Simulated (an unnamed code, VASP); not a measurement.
# SnSe2: VASP beside the unnamed code, part 2 of 3

Aim: how closely do two programs agree when they are given the same cell, functional and k mesh? The cell is taken from a series of runs on this material, whose earlier steps may have relaxed, scaled, displaced or heated it; both programs get it as it stands.

VASP 6.6.1 and the unnamed code.

So far: The starting structure; the unnamed code: zone-centre phonons, PBE, pair 1.

## (3) VASP: zone-centre phonons, PBE, pair 1

Level of this step: PBE; plane waves and PAW (Sn_d, Se) (VASP).

The same cell, functional and mesh now go to VASP, with its own data sets.

Lines of VASP's logs that name or quote its potential files are left out.

INCAR reads:

```
SYSTEM = SnSe2
PREC = Accurate
ENCUT = 500
EDIFF = 1E-08
NELM = 120
ISMEAR = 0
SIGMA = 0.01
LREAL = .FALSE.
ALGO = Normal
GGA = PE
NBANDS = 19
LORBIT = 11
LWAVE = .FALSE.
LCHARG = .FALSE.
ISIF = 2
IBRION = 8
LASPH = .TRUE.
GGA_COMPAT = .FALSE.
EFERMI = MIDGAP
NELMDL = -8
KPAR = 2
```

POSCAR reads:

```
SnSe2
1.0
    3.9456945375      0.0000000000      0.0000000000
   -1.9728472687      3.4170717050      0.0000000000
    0.0000000000      0.0000000000     29.9272000000
Sn Se
1 2
Direct
    0.0000000000      0.0000000000      0.3341441899
    0.3333333333      0.6666666667      0.3866042373
    0.6666666667      0.3333333333      0.2816841425
```

KPOINTS reads:

```
Automatic mesh
0
Gamma
9 9 1
0 0 0
```

Potentials, in the order of the species: Sn_d and Se (PBE family, release 64).

Run with:

```
$ mpirun -np 2 vasp_std
```

Numbers of over 12 decimals in the logs are rounded to 6 here.

The log of the run:

```text
[banner, memory and clock lines left out]
running    2 mpi-ranks, on    1 nodes
 distrk:  each k-point on    1 cores,    2 groups
 distr:  one band on    1 cores,    1 groups

 POSCAR found type information on POSCAR SnSe
 POSCAR found :  2 types and       3 ions
 LDA part: xc-table for (Slater+PW92), standard interpolation
 POSCAR, INCAR and KPOINTS ok, starting setup
 FFT: planning ... GRIDC
 FFT: planning ... GRID_SOFT
 FFT: planning ... GRID
 WAVECAR not read
 entering main loop
       N       E                     dE             d eps       ncg     rms          rms(c)
DAV:   1     0.173856258592E+03    0.17386E+03   -0.10128E+04   552   0.981E+02
DAV:   2     0.933704912611E+01   -0.16452E+03   -0.15992E+03   634   0.211E+02
DAV:   3    -0.115826360190E+02   -0.20920E+02   -0.20859E+02   572   0.878E+01
DAV:   4    -0.121198795706E+02   -0.53724E+00   -0.53639E+00   593   0.172E+01
DAV:   5    -0.121322732085E+02   -0.12394E-01   -0.12393E-01   665   0.272E+00
DAV:   6    -0.121326072006E+02   -0.33399E-03   -0.33399E-03   617   0.364E-01
DAV:   7    -0.121326167476E+02   -0.95470E-05   -0.95469E-05   721   0.533E-02
DAV:   8    -0.121326168673E+02   -0.11964E-06   -0.11949E-06   639   0.591E-03    0.451E+00
DAV:   9    -0.118564955644E+02    0.27612E+00   -0.63835E-01   693   0.785E+00    0.292E+00
DAV:  10    -0.118441151342E+02    0.12380E-01   -0.22008E-01   520   0.296E+00    0.556E-01
DAV:  11    -0.118408200935E+02    0.32950E-02   -0.24480E-02   558   0.153E+00    0.277E-01
DAV:  12    -0.118413135272E+02   -0.49343E-03   -0.24116E-03   512   0.326E-01    0.636E-02
DAV:  13    -0.118413301005E+02   -0.16573E-04   -0.12462E-04   721   0.101E-01    0.304E-02
DAV:  14    -0.118413737116E+02   -0.43611E-04   -0.76590E-05   515   0.455E-02    0.790E-03
[...]
DAV:  21    -0.118415178763E+02   -0.21032E-05   -0.24738E-08   507   0.938E-04    0.248E-04
DAV:  22    -0.118415195064E+02   -0.16301E-05   -0.38106E-08   483   0.521E-04    0.316E-04
DAV:  23    -0.118415198430E+02   -0.33664E-06   -0.14861E-09   510   0.238E-04    0.182E-04
DAV:  24    -0.118415203486E+02   -0.50555E-06   -0.33899E-09   425   0.198E-04    0.783E-05
DAV:  25    -0.118415205052E+02   -0.15661E-06    0.80113E-10   513   0.105E-04    0.491E-05
DAV:  26    -0.118415206195E+02   -0.11431E-06    0.78054E-10   440   0.824E-05    0.384E-05
DAV:  27    -0.118415206404E+02   -0.20857E-07    0.18343E-09   469   0.381E-05    0.134E-05
DAV:  28    -0.118415206424E+02   -0.20668E-08    0.19663E-09   396   0.168E-05
   1 F= -.11841521E+02 E0= -.11841521E+02  d E =0.000000E+00
 Linear response reoptimize wavefunctions to high precision
DAV:   1    -0.118415206455E+02   -0.30227E-08    0.19453E-09   444   0.152E-05
DAV:   2    -0.118415206455E+02   -0.81855E-10    0.19622E-09   323   0.697E-06
DAV:   3    -0.118415206456E+02   -0.47294E-10    0.19654E-09   321   0.427E-06
 Linear response DOF=           4
 Linear response progress:
  Degree of freedom:   1/  4
       N       E                     dE             d eps       ncg     rms          rms(c)
RMM:   1    -0.209540441677E+00   -0.20954E+00    0.67842E-01  1142   0.127E+01
RMM:   2    -0.214737275639E+00   -0.51968E-02   -0.14274E-02  1710   0.871E-01    0.747E-02
RMM:   3    -0.214580716228E+00    0.15656E-03   -0.12448E-03  1848   0.240E-01    0.394E-02
RMM:   4    -0.214318168847E+00    0.26255E-03   -0.12927E-04  1883   0.807E-02    0.202E-02
RMM:   5    -0.214175169506E+00    0.14300E-03   -0.24229E-05  1842   0.353E-02    0.546E-03
RMM:   6    -0.214170409452E+00    0.47601E-05   -0.28477E-06  2040   0.131E-02    0.246E-03
RMM:   7    -0.214180171945E+00   -0.97625E-05   -0.29117E-07  1971   0.502E-03    0.515E-04
RMM:   8    -0.214179735391E+00    0.43655E-06   -0.73219E-08  2080   0.200E-03    0.255E-04
RMM:   9    -0.214181414436E+00   -0.16790E-05   -0.30926E-09  1989   0.893E-04    0.273E-05
RMM:  10    -0.214181696205E+00   -0.28177E-06   -0.13336E-08  2163   0.426E-04    0.236E-05
RMM:  11    -0.214181808519E+00   -0.11231E-06   -0.28658E-08  2079   0.225E-04    0.160E-05
RMM:  12    -0.214181868583E+00   -0.60065E-07   -0.29052E-08  2089   0.142E-04    0.396E-06
RMM:  13    -0.214181863861E+00    0.47218E-08   -0.36650E-09  2091   0.102E-04    0.181E-06
 first order change of Fermi-energy   0.73231E-04
 force on displaced ion       1 direction 1 :  -4.354   0.000   0.000
 Linear response progress:
  Degree of freedom:   2/  4
       N       E                     dE             d eps       ncg     rms          rms(c)
RMM:   1    -0.234963128486E+00   -0.23496E+00    0.75820E-01   571   0.134E+01
RMM:   2    -0.239040679663E+00   -0.40776E-02   -0.16846E-02   820   0.897E-01    0.107E-01
RMM:   3    -0.238004695938E+00    0.10360E-02   -0.18669E-03   914   0.278E-01    0.679E-02
RMM:   4    -0.237465912174E+00    0.53878E-03   -0.23656E-04   894   0.103E-01    0.390E-02
RMM:   5    -0.236924597608E+00    0.54131E-03   -0.16063E-04   888   0.771E-02    0.116E-02
RMM:   6    -0.236873623948E+00    0.50974E-04   -0.26836E-05   951   0.303E-02    0.600E-03
RMM:   7    -0.236947120386E+00   -0.73496E-04   -0.11384E-05   910   0.125E-02    0.153E-03
RMM:   8    -0.236932346018E+00    0.14774E-04   -0.10486E-06   932   0.568E-03    0.108E-03
RMM:   9    -0.236944505894E+00   -0.12160E-04   -0.10332E-06   934   0.258E-03    0.169E-04
RMM:  10    -0.236945041741E+00   -0.53585E-06    0.34087E-06   971   0.109E-03    0.118E-04
RMM:  11    -0.236948081005E+00   -0.30393E-05    0.17880E-06   898   0.103E-03    0.166E-04
RMM:  12    -0.236947995807E+00    0.85198E-07    0.21527E-06   968   0.373E-04    0.145E-04
RMM:  13    -0.236946266230E+00    0.17296E-05    0.27375E-07   915   0.377E-04    0.361E-05
RMM:  14    -0.236946046460E+00    0.21977E-06    0.13324E-06   970   0.158E-04    0.156E-05
RMM:  15    -0.236945956495E+00    0.89965E-07   -0.17347E-07   920   0.108E-04    0.170E-05
RMM:  16    -0.236945914636E+00    0.41859E-07    0.32106E-07   973   0.677E-05    0.111E-05
RMM:  17    -0.236946069834E+00   -0.15520E-06   -0.66934E-08   914   0.682E-05    0.413E-06
RMM:  18    -0.236946070253E+00   -0.41924E-09   -0.11692E-07   981   0.474E-05    0.337E-06
RMM:  19    -0.236946050265E+00    0.19988E-07   -0.50910E-08   903   0.458E-05    0.174E-06
RMM:  20    -0.236946039713E+00    0.10552E-07   -0.57036E-08   911   0.397E-05    0.130E-06
RMM:  21    -0.236946026666E+00    0.13047E-07   -0.28529E-08   836   0.395E-05    0.516E-07
RMM:  22    -0.236946017943E+00    0.87229E-08   -0.71504E-09   762   0.380E-05    0.698E-07
 first order change of Fermi-energy   0.12360E-02
 force on displaced ion       1 direction 3 :   0.000  -0.000 -14.259
 Linear response progress:
  Degree of freedom:   3/  4
       N       E                     dE             d eps       ncg     rms          rms(c)
RMM:   1    -0.796640535807E-01   -0.79664E-01    0.69518E-02  3608   0.138E+00
RMM:   2    -0.794443960047E-01    0.21966E-03   -0.23292E-03  2642   0.250E-01    0.858E-02
RMM:   3    -0.796489301059E-01   -0.20453E-03   -0.17440E-04  2956   0.752E-02    0.455E-02
RMM:   4    -0.799529072593E-01   -0.30398E-03   -0.57986E-05  3008   0.465E-02    0.734E-03
RMM:   5    -0.799720774553E-01   -0.19170E-04   -0.44821E-06  3189   0.147E-02    0.343E-03
RMM:   6    -0.799652674344E-01    0.68100E-05   -0.53933E-07  3193   0.387E-03    0.127E-03
RMM:   7    -0.799706852960E-01   -0.54179E-05   -0.23656E-07  3238   0.148E-03    0.396E-04
RMM:   8    -0.799722675426E-01   -0.15822E-05    0.17513E-07  3273   0.530E-04    0.731E-05
RMM:   9    -0.799721400901E-01    0.12745E-06    0.27124E-07  3358   0.208E-04    0.150E-05
RMM:  10    -0.799721237264E-01    0.16364E-07   -0.52404E-08  3478   0.868E-05    0.788E-06
RMM:  11    -0.799721623743E-01   -0.38648E-07   -0.73311E-08  3223   0.524E-05    0.264E-06
RMM:  12    -0.799721715585E-01   -0.91843E-08   -0.42922E-08  3518   0.361E-05    0.912E-07
 first order change of Fermi-energy  -0.20336E-04
 force on displaced ion       2 direction 1 :  -2.620  -0.000  -0.000
 Linear response progress:
  Degree of freedom:   4/  4
       N       E                     dE             d eps       ncg     rms          rms(c)
RMM:   1    -0.113458413717E+00   -0.11346E+00    0.65835E-02  1027   0.144E+00
RMM:   2    -0.111870979521E+00    0.15874E-02   -0.22763E-03   814   0.238E-01    0.884E-02
RMM:   3    -0.111666813209E+00    0.20417E-03   -0.26875E-04   885   0.878E-02    0.412E-02
RMM:   4    -0.111615273969E+00    0.51539E-04   -0.56431E-05   897   0.406E-02    0.225E-02
RMM:   5    -0.111607823689E+00    0.74503E-05   -0.28272E-05   895   0.282E-02    0.797E-03
RMM:   6    -0.111602698788E+00    0.51249E-05   -0.19401E-06   921   0.874E-03    0.343E-03
RMM:   7    -0.111600859636E+00    0.18392E-05   -0.43824E-07   897   0.376E-03    0.590E-04
RMM:   8    -0.111602802145E+00   -0.19425E-05   -0.52347E-08   870   0.143E-03    0.269E-04
RMM:   9    -0.111604645541E+00   -0.18434E-05   -0.64075E-08   913   0.809E-04    0.154E-04
RMM:  10    -0.111606261174E+00   -0.16156E-05   -0.18210E-07   870   0.632E-04    0.791E-05
RMM:  11    -0.111607453620E+00   -0.11924E-05   -0.80660E-07   935   0.412E-04    0.498E-05
RMM:  12    -0.111608126536E+00   -0.67292E-06    0.33405E-07   958   0.269E-04    0.282E-05
RMM:  13    -0.111608047904E+00    0.78632E-07   -0.19035E-07   982   0.112E-04    0.139E-05
RMM:  14    -0.111608054767E+00   -0.68627E-08   -0.72061E-07   919   0.116E-04    0.765E-06
RMM:  15    -0.111608071965E+00   -0.17198E-07   -0.16032E-07   967   0.655E-05    0.459E-06
RMM:  16    -0.111608096600E+00   -0.24635E-07   -0.14111E-08   946   0.616E-05    0.242E-06
RMM:  17    -0.111608091299E+00    0.53011E-08   -0.20908E-07   959   0.423E-05    0.149E-06
RMM:  18    -0.111608094447E+00   -0.31486E-08   -0.85327E-08   945   0.377E-05    0.845E-07
 first order change of Fermi-energy   0.26589E+00
 force on displaced ion       2 direction 3 :   0.000   0.000  -7.746
 Linear response finished
```

From OUTCAR (step 3):

```text
ion  position               nearest neighbor table
   1  0.000  0.000  0.334-   2 2.77   3 2.77   2 2.77   3 2.77   2 2.77   3 2.77
   2  0.333  0.667  0.387-   1 2.77   1 2.77   1 2.77
   3  0.667  0.333  0.282-   1 2.77   1 2.77   1 2.77

  LATTYP: Found a hexagonal cell.
 ALAT       =     3.9456945375
 C/A-ratio  =     7.5847736604

 Subroutine GETGRP returns: Found 12 space group operations
 (whereof  6 operations were pure point group operations)

The static configuration has the point symmetry C_3v.
 The point group associated with its full space group is D_3d.

 Found     12 irreducible k-points:

   k-points           NKPTS =     12   k-points in BZ     NKDIM =     12   number of bands    NBANDS=     19

   dimension x,y,z NGX =    30 NGY =   30 NGZ =  224
   dimension x,y,z NGXF=    60 NGYF=   60 NGZF=  448

   ENCUT  =  500.0 eV  36.75 Ry    6.06 a.u.   7.19  7.19 54.56*2*pi/ulx,y,z

   NELECT =      26.0000    total number of electrons

 k-points in reciprocal lattice and weights: Automatic mesh
   0.00000000  0.00000000  0.00000000       0.012
   0.11111111  0.00000000  0.00000000       0.074
   0.22222222  0.00000000  0.00000000       0.074
   0.33333333  0.00000000  0.00000000       0.074
   0.44444444  0.00000000  0.00000000       0.074
   0.11111111  0.11111111  0.00000000       0.074
   0.22222222  0.11111111  0.00000000       0.148
   0.33333333  0.11111111  0.00000000       0.148
   0.44444444  0.11111111  0.00000000       0.074
   0.22222222  0.22222222  0.00000000       0.074
   0.33333333  0.22222222  0.00000000       0.148
   0.33333333  0.33333333  0.00000000       0.025

 average (electrostatic) potential at core
       1-110.9143       2 -61.5141       3 -61.5141

  Total       -1.0936972     -1.0936972      0.0269026     -0.0000000      0.0000000      0.0000000
  in kB       -4.3427423     -4.3427423      0.1068221     -0.0000000      0.0000000      0.0000000
  external PRESSURE =      -2.8595542 kB  Pullay stress =       0.0000000 kB

  energy-cutoff  :      500.00
  volume of cell :      403.50
      direct lattice vectors                 reciprocal lattice vectors
     3.945694538  0.000000000  0.000000000     0.253440805  0.146324117  0.000000000
    -1.972847269  3.417071705  0.000000000     0.000000000  0.292648234  0.000000000
     0.000000000  0.000000000 29.927200000     0.000000000  0.000000000  0.033414419

 POSITION                                       TOTAL-FORCE (eV/Angst)
 -----------------------------------------------------------------------------------
      0.00000      0.00000     10.00000        -0.000000      0.000000     -0.000000
     -0.00000      2.27805     11.56998         0.000000      0.000000      0.012233
      1.97285      1.13902      8.43002        -0.000000     -0.000000     -0.012233
 -----------------------------------------------------------------------------------
    total drift:                                0.000000      0.000000     -0.000032

 Eigenvectors and eigenvalues of the dynamical matrix
 ----------------------------------------------------

   1 f  =    7.170662 THz    45.054598 2PiTHz  239.187538 cm-1    29.655462 meV
             X         Y         Z           dx          dy          dz
      0.000000  0.000000 10.000000     0.000000    0.000000   -0.755589
     -0.000000  2.278048 11.569982     0.000000    0.000000    0.463187
      1.972847  1.139024  8.430018    -0.000000   -0.000000    0.463187

   2 f  =    5.088351 THz    31.971052 2PiTHz  169.729116 cm-1    21.043719 meV
             X         Y         Z           dx          dy          dz
      0.000000  0.000000 10.000000     0.000000    0.000000   -0.000000
     -0.000000  2.278048 11.569982    -0.000000   -0.000000    0.707107
      1.972847  1.139024  8.430018    -0.000000   -0.000000   -0.707107

   3 f  =    3.953069 THz    24.837862 2PiTHz  131.860174 cm-1    16.348571 meV
             X         Y         Z           dx          dy          dz
      0.000000  0.000000 10.000000     0.697481    0.295182    0.000000
     -0.000000  2.278048 11.569982    -0.425217   -0.179957   -0.000000
      1.972847  1.139024  8.430018    -0.425217   -0.179957    0.000000

   4 f  =    3.953069 THz    24.837862 2PiTHz  131.860174 cm-1    16.348571 meV
             X         Y         Z           dx          dy          dz
      0.000000  0.000000 10.000000     0.295182   -0.697481    0.000000
     -0.000000  2.278048 11.569982    -0.179957    0.425217    0.000000
      1.972847  1.139024  8.430018    -0.179957    0.425217    0.000000

   5 f  =    3.091002 THz    19.421336 2PiTHz  103.104715 cm-1    12.783350 meV
             X         Y         Z           dx          dy          dz
      0.000000  0.000000 10.000000    -0.000000   -0.000000    0.000000
     -0.000000  2.278048 11.569982     0.651188    0.275597    0.000000
      1.972847  1.139024  8.430018    -0.651188   -0.275597    0.000000

   6 f  =    3.091002 THz    19.421336 2PiTHz  103.104715 cm-1    12.783350 meV
             X         Y         Z           dx          dy          dz
      0.000000  0.000000 10.000000    -0.000000    0.000000    0.000000
     -0.000000  2.278048 11.569982     0.275597   -0.651188    0.000000
      1.972847  1.139024  8.430018    -0.275597    0.651188    0.000000

   7 f/i=    0.000319 THz     0.002006 2PiTHz    0.010648 cm-1     0.001320 meV
             X         Y         Z           dx          dy          dz
      0.000000  0.000000 10.000000     0.000000   -0.000000   -0.655046
     -0.000000  2.278048 11.569982     0.000000   -0.000000   -0.534282
      1.972847  1.139024  8.430018     0.000000   -0.000000   -0.534282

   8 f/i=    0.010950 THz     0.068803 2PiTHz    0.365265 cm-1     0.045287 meV
             X         Y         Z           dx          dy          dz
      0.000000  0.000000 10.000000    -0.182887    0.626850   -0.000000
     -0.000000  2.278048 11.569982    -0.149994    0.514109   -0.000000
      1.972847  1.139024  8.430018    -0.149994    0.514109   -0.000000

   9 f/i=    0.010950 THz     0.068803 2PiTHz    0.365265 cm-1     0.045287 meV
             X         Y         Z           dx          dy          dz
      0.000000  0.000000 10.000000    -0.626850   -0.182887   -0.000000
     -0.000000  2.278048 11.569982    -0.514109   -0.149994   -0.000000
      1.972847  1.139024  8.430018    -0.514109   -0.149994   -0.000000

 ELASTIC MODULI CONTR FROM IONIC RELAXATION (kBar)
 Direction    XX          YY          ZZ          XY          YZ          ZX
 --------------------------------------------------------------------------------
 XX         -28.6890    -28.6406    -68.0408     -0.0000     -1.0261     -0.0000
 YY         -28.6406    -28.6890    -68.0408     -0.0000      1.0261      0.0000
 ZZ         -68.0408    -68.0408   -161.5064     -0.0000      0.0000     -0.0000
 XY          -0.0000     -0.0000     -0.0000     -0.0242      0.0000     -1.3251
 YZ          -1.0261      1.0261      0.0000      0.0000    -43.5408     -0.0000
 ZX          -0.0000      0.0000     -0.0000     -1.3251     -0.0000    -72.6136
 --------------------------------------------------------------------------------
```

## (4) Differences

Known differences besides the potentials themselves: fixed occupations in the unnamed code, narrow Gaussian smearing in VASP; the unnamed code cuts the interaction across the vacuum, VASP repeats the sheet without a dipole correction; the data sets hold 46 valence electrons in the unnamed code (on its PAW soft_1 files) and 26 in VASP; the cutoff is 420 eV in the unnamed code and 500 eV in VASP. Total energies have different zeros and are not compared.

The two programs side by side:

```csv
quantity,unnamed code,VASP,difference
optical mode 1 to 2 (cm⁻¹),103.0,103.1,-0.06 %
optical mode 3 to 4 (cm⁻¹),131.0,131.9,-0.67 %
optical mode 5 (cm⁻¹),169.6,169.7,-0.06 %
optical mode 6 (cm⁻¹),238.5,239.2,-0.27 %
```

Modes are paired by rising frequency, not by their patterns, so a pair may set unlike modes beside each other; they are those without the splitting of longitudinal modes. Where the cell holds vacuum, a pressure given here is an average over it and none of the material.

[end of part 2 of 3]

[Lines on the potential files, build, host, timing and source positions are cut from VASP's logs without a mark.]

[Logs are printed without paths, hosts, clocks, repeated set-up lines and the standing remarks that a program may print on its own settings, such as how far it seeks lower states.]

[Hosts, paths, dates, database ids (printed as entryN), source tags and the programs' standing remarks are cut or masked in the printed files.]

[VASP runs that did not converge can be left out without a line of their own.]
